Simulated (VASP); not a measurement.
# Si (P1) in VASP: further runs

The runs below take Si through single point, with PBE.

Everything below comes from runs of VASP 6.6.1. Logs are shortened: lines on timing, memory, paths and dates and some standing lists are left out, and cuts for length are marked.

### Step 1. The cell of the first run

The typed cell holds 16 atoms: a = 7.927 Å, b = 7.927 Å, c = 7.927 Å, α = 60.00°, β = 60.00°, γ = 60.00°.

### Step 2. Single point, PBE

INCAR

```
ALGO = Normal ; EDIFF = 1E-6
ENCUT = 520 ; GGA = PE
ISIF = 2 ; ISMEAR = -1
LASPH = True ; LCHARG = False
LREAL = Auto ; LWAVE = False
NBANDS = 46 ; NELM = 100
PREC = Accurate ; SIGMA = 0.3
```

KPOINTS

```
k-points
0
Gamma
  2 2 2
```

POSCAR

```
Si
1.0
    0.0000000000      5.6052810000      5.6052810000
    5.6052810000      0.0000000000      5.6052810000
    5.6052810000      5.6052810000      0.0000000000
Si
16
Direct
    0.1580830649     -0.0067793211     -0.0674542454
    0.1222240241      0.1851289882      0.1011902882
   -0.0091164029      0.0341642105      0.4578717820
    0.0962306796      0.1548361269      0.6015398693
   -0.0500064136      0.5737981735     -0.0376965936
    0.1749064855      0.6051257734      0.1520173565
   -0.0394092642      0.5553156033      0.5000998166
    0.0977381865      0.6354989161      0.6321092555
    0.5391255140      0.0469289586     -0.0001159621
    0.6411096964      0.1196193375      0.1723374796
    0.4841238111      0.0037910677      0.5153622093
    0.6267750002      0.1617135698      0.6116999308
    0.4767468393      0.4483093711     -0.0020873173
    0.5911389634      0.5931906001      0.1072203160
    0.4131550229      0.5156119738      0.4946495992
    0.6179529626      0.6229660922      0.5651812996
```

Potentials or basis: VASP PAW PBE potentials, release 64 (Si).

The run is started by

```bash
$ cat potpaw_PBE.64/Si/POTCAR > POTCAR
$ mpirun -np 1 vasp_std > vasp.out
```

OUTCAR:

```text
EDIFF = 1E-6
   ENCUT = 520
   GGA = PE
   ISIF = 2
   ISMEAR = -1
   LASPH = True
   LREAL = Auto
   NELM = 100
   PREC = Accurate

 ion  position               nearest neighbor table
   1  0.158  0.993  0.933-   2 2.32   4 2.46   6 2.64  11 3.00
   2  0.122  0.185  0.101-   1 2.32   3 2.33   5 2.54   9 2.72
   3  0.991  0.034  0.458-   2 2.33  12 2.37   4 2.40   8 2.60
   4  0.096  0.155  0.602-   3 2.40   1 2.46  11 2.53   7 2.60
   5  0.950  0.574  0.962-   8 2.17  14 2.43   2 2.54   6 3.00
   6  0.175  0.605  0.152-  13 2.09   7 2.36   1 2.64   5 3.00  14 3.09
   7  0.961  0.555  0.500-   8 2.27  16 2.31   6 2.36   4 2.60
   8  0.098  0.635  0.632-  15 2.07   5 2.17   7 2.27   3 2.60
   9  0.539  0.047  1.000-  10 2.28  12 2.54   2 2.72  13 2.96  14 3.10
  10  0.641  0.120  0.172-  11 2.25  13 2.28   9 2.28
  11  0.484  0.004  0.515-  10 2.25   4 2.53  16 2.53  12 2.58   1 3.00
  12  0.627  0.162  0.612-   3 2.37  15 2.41   9 2.54  11 2.58
  13  0.477  0.448  0.998-   6 2.09  10 2.28  14 2.39  16 2.81   9 2.96
  14  0.591  0.593  0.107-  13 2.39   5 2.43  15 2.54   6 3.09   9 3.10
  15  0.413  0.516  0.495-   8 2.07  12 2.41  16 2.54  14 2.54
  16  0.618  0.623  0.565-   7 2.31  11 2.53  15 2.54  13 2.81

  LATTYP: Found a face centered cubic cell.
 ALAT       =    11.2105620000

  Lattice vectors:

 A1 = (   0.0000000000,   5.6052810000,   5.6052810000)
 A2 = (   5.6052810000,   0.0000000000,   5.6052810000)
 A3 = (   5.6052810000,   5.6052810000,   0.0000000000)

Analysis of symmetry for initial positions (statically):
=====================================================================
 Subroutine PRICEL returns:
 Original cell was already a primitive cell.

 Routine SETGRP: Setting up the symmetry group for a
 face centered cubic supercell.

 Subroutine GETGRP returns: Found  1 space group operations
 (whereof  1 operations were pure point group operations)
 out of a pool of 48 trial point group operations.

The static configuration has the point symmetry C_1 .

Analysis of symmetry for dynamics (positions and initial velocities):
=====================================================================
 Subroutine PRICEL returns:
 Original cell was already a primitive cell.

 Routine SETGRP: Setting up the symmetry group for a
 face centered cubic supercell.

 Subroutine GETGRP returns: Found  1 space group operations
 (whereof  1 operations were pure point group operations)
 out of a pool of 48 trial point group operations.

The dynamic configuration has the point symmetry C_1 .

 Subroutine INISYM returns: Found  1 space group operations
[... 114 lines left out ...]
   ISIF   =      2    stress and relaxation
   ISYM   =      2    0-nonsym 1-usesym 2-fastsym
   POTIM  = 0.5000    time-step for ionic-motion
   TEBEG  =    0.0;   TEEND  =   0.0 temperature during run
   PSTRESS=    0.0 pullay stress
   NELECT =      64.0000    total number of electrons
   NUPDOWN=      -1.0000    fix difference up-down
   EMIN   =  10.00;   EMAX   =-10.00  energy-range for DOS
   EFERMI =   0.00;   METHOD = LEGACY
   ISMEAR =    -1;   SIGMA  =   0.30  broadening in eV -4-tet -1-fermi 0-gaus
   EFERMI_NEDOS =   21; number of points for ismear=-14 and -15
   IALGO  =     38    algorithm
   IMIX   =      4    mixing-type and parameters
     AMIX     =   0.40;   BMIX     =  1.00
     AMIX_MAG =   1.60;   BMIX_MAG =  1.00
  volume/ion in A,a.u.               =      22.01       148.56
  Fermi-wavevector in a.u.,A,eV,Ry     =   0.927244  1.752237 11.698040  0.859782
  Thomas-Fermi vector in A             =   2.053293
   LORBIT       =      0    0 simple, 1 ext, 2 COOP (PROOUT), +10 PAW based schemes
   GGA     = PE    functional components
   LHFCALC =     F    Hartree Fock is set to
   AEXX    =    0.0000 exact exchange contribution
   IVDW    =     0    specifies the selected vdW correction
   LEPSILON=     F    determine dielectric tensor
   LRPA    =     F    only Hartree local field effects (RPA)
 non-spin polarized calculation
  energy-cutoff  :      520.00
  volume of cell :      352.23
 maximum number of plane-waves:      9528
 NGX is ok and might be reduce to    60
   NGX = 29   NGY = 29   NGZ = 29

 number of electron      63.9999998 magnetization

 Free energy of the ion-electron system (eV)
  ---------------------------------------------------
  ext. energy  EPLUGINS =         0.00000000
  ---------------------------------------------------
  free energy    TOTEN  =       -78.10928827 eV

  energy without entropy =      -76.15837871  energy(sigma->0) =      -77.13383349

 E-fermi :   5.1015     XC(G=0):  -9.1182

 val. band max:        5.0464378342   @ k =   0.5000   0.5000   0.5000
 cond. band min:       5.1328161068   @ k =   0.0000   0.0000   0.5000
 fundamental gap:      0.0863782726
 Fermi energy:         5.1014830768

 k-point     1 :       0.0000    0.0000    0.0000
  band No.  band energies     occupation
      1      -6.7209      2.00000
      2      -5.2004      2.00000
      3      -4.6853      2.00000
      4      -4.2407      2.00000
      5      -4.2055      2.00000
      6      -3.4341      2.00000
[... 365 lines left out ...]
     43       8.3407      0.00004
     44       8.5403      0.00002
 [bands above 44 left out]

------------------------ aborting loop because EDIFF is reached ----------------------------------------

  FORCE on cell =-STRESS in cart. coord.  units (eV):
  Direction    XX          YY          ZZ          XY          YZ          ZX
  --------------------------------------------------------------------------------------
  -------------------------------------------------------------------------------------
  Total        1.0377336     -7.1343217     -7.0787212     -1.2104283      3.3062174     -8.0149201
  in kB        4.7203509    -32.4519732    -32.1990623     -5.5058893     15.0390299    -36.4575614
  external PRESSURE =     -19.9768949 kB  Pullay stress =       0.0000000 kB

 VOLUME and BASIS-vectors are now :
 -----------------------------------------------------------------------------
  energy-cutoff  :      520.00
  volume of cell :      352.23
      direct lattice vectors                 reciprocal lattice vectors
     0.000000000  5.605281000  5.605281000    -0.089201594  0.089201594  0.089201594
     5.605281000  0.000000000  5.605281000     0.089201594 -0.089201594  0.089201594
     5.605281000  5.605281000  0.000000000     0.089201594  0.089201594 -0.089201594

 POSITION                                       TOTAL-FORCE (eV/Angst)
 -----------------------------------------------------------------------------------
     10.79446      6.11328      6.45338        -0.554478     -0.426135     -1.397097
      1.60490      1.25230      1.72280        -0.261913      0.028552      1.238960
      2.75800      8.12068      5.74568         0.277083      0.709878     -0.443017
      4.23970      3.91120      1.40730         0.485353      0.780452      0.905690
      8.61028     10.71896      8.54128         1.763355      2.699070     -1.666782
      4.24400      1.83250      4.37230         2.795224     -3.114183     -0.643221
[... 8 lines left out ...]
      5.66280      5.08850      5.20600        -3.773430      2.595415      3.632961
      6.65990      6.63180      6.95570         1.772389     -0.306520     -0.948080
 -----------------------------------------------------------------------------------
    total drift:                                0.001313      0.000934      0.003904

  FREE ENERGIE OF THE ION-ELECTRON SYSTEM (eV)
  ---------------------------------------------------
  free  energy   TOTEN  =       -78.1092882663 eV

  energy  without entropy=      -76.1583787129  energy(sigma->0) =      -77.13383349
```

Run time: 3.5 min. Hardware: 1 thread of Intel Xeon Platinum 8259CL at 2.50GHz (Skylake/Cascade Lake), shared host; peak memory 0.47 GiB.

Results:

| Property | Result |
| --- | --- |
| Free energy | -78.1093 eV |
| Pressure | -2.0 GPa |
| Largest force | 5.846 eV/Å |

Forces in eV/Å, atoms in the order of the input:
```
Si  -0.554 -0.426 -1.397
Si  -0.262  0.029  1.239
Si   0.277  0.710 -0.443
Si   0.485  0.780  0.906
Si   1.763  2.699 -1.667
Si   2.795 -3.114 -0.643
Si  -1.989  0.303 -0.937
Si   2.118 -3.329 -0.041
Si  -0.756 -1.613 -1.034
Si  -1.078  0.530  0.982
Si   0.902  0.795 -0.996
Si   0.183 -0.064 -1.381
Si  -2.915  0.263  2.387
Si   1.031  0.148  0.340
Si  -3.773  2.595  3.633
Si   1.772 -0.307 -0.948
```

Levels at points of the mesh, in eV from the Fermi level:
```
           k point  band 30  band 31  band 32  band 33  band 34  band 35
(0.00, 0.00, 0.00)    -0.45    -0.32    -0.21     0.12     0.30     0.39
(0.50, 0.00, 0.00)    -0.82    -0.49    -0.18     0.08     0.46     0.91
(0.00, 0.50, 0.00)    -1.13    -0.48    -0.20     0.05     0.30     0.59
(0.00, 0.00, 0.50)    -0.63    -0.27     0.03     0.38     0.45     0.64
(0.50, 0.50, 0.50)    -0.71    -0.26    -0.06     0.36     0.68     0.75
(0.50, 0.50, 0.00)    -1.13    -0.97    -0.42     0.60     0.80     1.29
(0.00, 0.50, 0.50)    -0.92    -0.47    -0.33     0.33     0.74     0.90
(0.50, 0.00, 0.50)    -0.85    -0.61    -0.45     0.21     0.69     1.15
```

Caveat: the k points lie up to 0.49 Å⁻¹ apart; forces of over 1 eV/Å act on the atoms, so gaps and moduli don't describe the material at rest.

### Step 3. Single point, PBE

INCAR

```
SYSTEM = Si
PREC     = Accurate       ! precision mode
ENCUT    = 520            ! plane-wave cutoff, eV
EDIFF    = 1E-6           ! SCF threshold, eV
ISMEAR   = -1             ! smearing method
SIGMA    = 0.3            ! smearing width, eV
LREAL    = Auto         
LASPH    = .True.         ! aspherical terms in the spheres
NELM     = 100            ! most SCF steps
ALGO     = Normal         ! electronic algorithm
ISIF     = 2              ! what is computed and relaxed
LWAVE    = .False.        ! write WAVECAR
LCHARG   = .False.        ! write CHGCAR
GGA      = PE             ! functional
NBANDS   = 46             ! bands
```

KPOINTS

```
regular mesh
0
Gamma
  2 2 2
  0 0 0
```

POSCAR

```
Si
1.0
    0.0000000000      5.6052810000      5.6052810000
    5.6052810000      0.0000000000      5.6052810000
    5.6052810000      5.6052810000      0.0000000000
Si
16
Direct
    0.1684928909     -0.0531730702     -0.0073948121
    0.0845274305      0.2156716140      0.1485206540
   -0.1015827752      0.0565894912      0.4685581329
    0.1716952281      0.1766191561      0.5337466578
   -0.0834124105      0.5520240644     -0.0012042215
    0.0665354690      0.6625805200      0.1068189088
   -0.1065245436      0.5345494722      0.5173692452
    0.0366796955      0.6765405695      0.6002196857
    0.4167320068     -0.0113107621      0.0205698876
    0.6997329839      0.1873055071      0.0943217655
    0.4678177597      0.0756875525      0.5608907029
    0.6001572446      0.1458892070      0.6958348743
    0.4560520695      0.4457938862     -0.1273263553
    0.5585357808      0.5642625231      0.1296366766
    0.4434478842      0.4838918870      0.4785041107
    0.5858225484      0.7273319571      0.5426489769
```

Potentials or basis: VASP PAW PBE potentials, release 64 (Si).

The run is started by

```bash
$ cat potpaw_PBE.64/Si/POTCAR > POTCAR
$ mpirun -np 1 vasp_std > vasp.out
```

OUTCAR:

```text
SYSTEM = Si
   PREC = Accurate
   ENCUT = 520
   EDIFF = 1E-6
   ISMEAR = -1
   LREAL = Auto
   LASPH = .True.
   NELM = 100
   ISIF = 2
   GGA = PE

 ion  position               nearest neighbor table
   1  0.168  0.947  0.993-   9 2.28   6 2.37   2 2.63  11 3.03  10 3.09   4 3.14
   2  0.085  0.216  0.149-   3 2.26   5 2.27   9 2.37   1 2.63
   3  0.898  0.057  0.469-  12 2.16   2 2.26   8 2.46  11 3.05   4 3.09
   4  0.172  0.177  0.534-  11 2.16   7 2.57   3 3.09   1 3.14
   5  0.917  0.552  0.999-   2 2.27   6 2.39  14 2.45   8 2.58
   6  0.067  0.663  0.107-   1 2.37   5 2.39   7 2.67  13 2.84
   7  0.893  0.535  0.517-  16 2.10   8 2.40   4 2.57   6 2.67
   8  0.037  0.677  0.600-   7 2.40   3 2.46   5 2.58  15 2.66
   9  0.417  0.989  0.021-  12 2.27   1 2.28   2 2.37  14 2.76
  10  0.700  0.187  0.094-  13 2.62  14 2.73  11 3.07   1 3.09
  11  0.468  0.076  0.561-   4 2.16  12 2.20  16 2.49  15 2.88   1 3.03   3 3.05  10 3.07
  12  0.600  0.146  0.696-   3 2.16  11 2.20   9 2.27  15 2.43  13 2.82
  13  0.456  0.446  0.873-  16 2.58  10 2.62  12 2.82   6 2.84  15 3.03
  14  0.559  0.564  0.130-  15 2.28   5 2.45  10 2.73   9 2.76
  15  0.443  0.484  0.479-  14 2.28  12 2.43   8 2.66  11 2.88  16 3.00  13 3.03
  16  0.586  0.727  0.543-   7 2.10  11 2.49  13 2.58  15 3.00

  LATTYP: Found a face centered cubic cell.
[... 205 lines left out ...]
      4      -4.2777      2.00000
      5      -4.0282      2.00000
      6      -3.5817      2.00000
[... 365 lines left out ...]
     43       8.0474      0.00010
     44       8.3538      0.00004
 [bands above 44 left out]

------------------------ aborting loop because EDIFF is reached ----------------------------------------

  FORCE on cell =-STRESS in cart. coord.  units (eV):
  Direction    XX          YY          ZZ          XY          YZ          ZX
  --------------------------------------------------------------------------------------
  -------------------------------------------------------------------------------------
  Total       -6.5272923     -2.0527439     -5.8132155     -0.9342472      5.8254621     -3.1520700
  in kB      -29.6907713     -9.3373404    -26.4426416     -4.2496213     26.4983478    -14.3378581
  external PRESSURE =     -21.8235844 kB  Pullay stress =       0.0000000 kB

 VOLUME and BASIS-vectors are now :
 -----------------------------------------------------------------------------
  energy-cutoff  :      520.00
  volume of cell :      352.23
      direct lattice vectors                 reciprocal lattice vectors
     0.000000000  5.605281000  5.605281000    -0.089201594  0.089201594  0.089201594
     5.605281000  0.000000000  5.605281000     0.089201594 -0.089201594  0.089201594
     5.605281000  5.605281000  0.000000000     0.089201594  0.089201594 -0.089201594

 POSITION                                       TOTAL-FORCE (eV/Angst)
 -----------------------------------------------------------------------------------
     10.87106      6.50828      6.25168        -0.092997     -1.915720     -0.401510
      2.04140      1.30630      1.68270        -0.776189      0.295295     -0.003718
      2.94360      7.66228      5.35308        -1.758773      1.620456      0.347028
      3.98180      3.95420      1.95240         1.065971     -2.520257     -1.815648
      8.69278     10.73626      8.23198        -0.014055     -1.525565      0.723428
      4.31270      0.97170      4.08690        -0.296127      0.874332     -0.340375
[... 8 lines left out ...]
      5.39450      5.16780      5.19800         1.958975     -0.052141     -0.322258
      7.11860      6.32540      7.36060         1.577998     -2.235970     -2.261089
 -----------------------------------------------------------------------------------
    total drift:                               -0.001824     -0.003073      0.002675

  FREE ENERGIE OF THE ION-ELECTRON SYSTEM (eV)
  ---------------------------------------------------
  free  energy   TOTEN  =       -75.7542203812 eV

  energy  without entropy=      -73.5363731737  energy(sigma->0) =      -74.64529678
```

Run time: 3.2 min. Hardware: 1 thread of Intel Xeon Platinum 8259CL at 2.50GHz (Skylake/Cascade Lake), shared host; peak memory 0.46 GiB.

Results:

| Item | Value |
| --- | --- |
| Free energy | -75.7542 eV |
| Pressure | -2.2 GPa |
| Largest force | 4.301 eV/Å |
| Band gap on the k mesh | zero (band 32 reaches 5.10 eV, above the bottom of band 33 at 5.08 eV) |

Forces on the atoms (eV/Å):
```
Si  -0.093 -1.916 -0.402
Si  -0.776  0.295 -0.004
Si  -1.759  1.620  0.347
Si   1.066 -2.520 -1.816
Si  -0.014 -1.526  0.723
Si  -0.296  0.874 -0.340
Si  -2.692  2.688  2.007
Si  -0.060  0.951  0.095
Si   0.234  1.586 -0.592
Si   0.827 -0.005  0.270
Si  -2.143  0.279  0.146
Si   2.603 -0.127  1.063
Si   0.453  0.193  0.350
Si  -0.888 -0.105  0.735
Si   1.959 -0.052 -0.322
Si   1.578 -2.236 -2.261
```

Caveat: the k points lie up to 0.49 Å⁻¹ apart; forces of over 1 eV/Å act on the atoms, so gaps and moduli don't describe the material at rest.

### Step 4. Single point, PBE

INCAR

```
SYSTEM = Si
PREC = Accurate
ENCUT = 520
EDIFF = 1E-6
ISMEAR = -1
SIGMA = 0.3
LREAL = Auto
LASPH = .True.
NELM = 100
ALGO = Normal
ISIF = 2
LWAVE = .False.
LCHARG = .False.
GGA = PE
NBANDS = 46
```

KPOINTS

```
Automatic mesh
0
Gamma
  2 2 2
  0 0 0
```

POSCAR

```
Si
1.0
    0.0000000000      5.6052810000      5.6052810000
    5.6052810000      0.0000000000      5.6052810000
    5.6052810000      5.6052810000      0.0000000000
Si
16
Direct
    0.0489538348     -0.0057267423     -0.0118459717
    0.0596223454      0.1687337352      0.1582079471
   -0.0506665054      0.0455284936      0.4945871581
    0.1294315129      0.0795499815      0.6476392531
   -0.0745190116      0.5015984034     -0.0077962193
    0.1519727557      0.6092736475      0.0869447937
    0.0519866890      0.4872191064      0.4307188168
    0.0437533819      0.6929804233      0.5932352009
    0.4326634115     -0.0730917861      0.1177282638
    0.7175197818      0.1715168249      0.0682035388
    0.4768003602      0.0581237586      0.4751055299
    0.5446738531      0.1801604594      0.7404178310
    0.4881468030      0.4535187442     -0.0894870391
    0.6021910409      0.5039087246      0.1168273277
    0.4076602047      0.5297058256      0.4910280145
    0.5569390723      0.7433882441      0.5150500037
```

The run is started by

```bash
$ cat potpaw_PBE.64/Si/POTCAR > POTCAR
$ mpirun -np 1 vasp_std > vasp.out
```

It took 3.1 min on 1 thread of Intel Xeon Platinum 8259CL at 2.50GHz (Skylake/Cascade Lake), shared host; peak memory 0.46 GiB.

Results (log left out):

| Property | Result |
| --- | --- |
| Free energy | -76.7656 eV |
| Pressure | -2.4 GPa |
| Largest force | 3.902 eV/Å |
| Band gap on the k mesh | zero (band 32 reaches 5.14 eV, above the bottom of band 33 at 5.13 eV) |

Forces in eV/Å, atoms in the order of the input:
```
Si  -0.965  2.026 -0.429
Si  -2.464  0.498  0.873
Si   2.662  0.990 -1.624
Si  -0.513 -2.078  1.416
Si   0.254 -0.282  3.096
Si  -0.020 -1.731 -0.198
Si   1.533  1.056 -1.299
Si  -0.972  0.876 -1.427
Si   0.134 -0.429  0.425
Si   1.892 -0.490 -2.083
Si   1.352 -0.292  2.484
Si  -0.794 -0.251  0.350
Si  -0.776 -1.261  1.193
Si   1.859 -0.484 -0.897
Si  -0.599  0.452  0.687
Si  -2.583  1.399 -2.568
```

Stress tensor (GPa, compression positive):
```
-3.24 -1.87 -1.05
-1.87 -2.17 -0.71
-1.05 -0.71 -1.84
```

Levels at points of the mesh, in eV from the Fermi level:
```tsv
k point	band 29	band 30	band 31	band 32	band 33	band 34	band 35	band 36
(0.00, 0.00, 0.00)	-0.64	-0.36	-0.31	-0.09	0.02	0.13	0.44	0.54
(0.50, 0.00, 0.00)	-1.12	-0.93	-0.41	-0.20	0.37	0.43	0.55	0.60
(0.00, 0.50, 0.00)	-1.14	-0.62	-0.17	0.03	0.08	0.64	0.80	0.91
(0.00, 0.00, 0.50)	-1.26	-0.90	-0.52	-0.15	0.26	0.38	0.83	1.06
(0.50, 0.50, 0.50)	-0.81	-0.57	-0.51	-0.12	0.03	0.27	0.62	0.83
(0.50, 0.50, 0.00)	-1.23	-0.72	-0.63	-0.17	0.48	0.58	0.68	1.23
(0.00, 0.50, 0.50)	-1.11	-0.76	-0.64	-0.26	0.37	0.58	0.82	1.02
(0.50, 0.00, 0.50)	-1.08	-0.91	-0.51	-0.01	0.15	0.56	0.88	1.23
```

Caveat: the k points lie up to 0.49 Å⁻¹ apart; forces of over 1 eV/Å act on the atoms, so gaps and moduli don't describe the material at rest.

(Continued in part 2 of 2.)
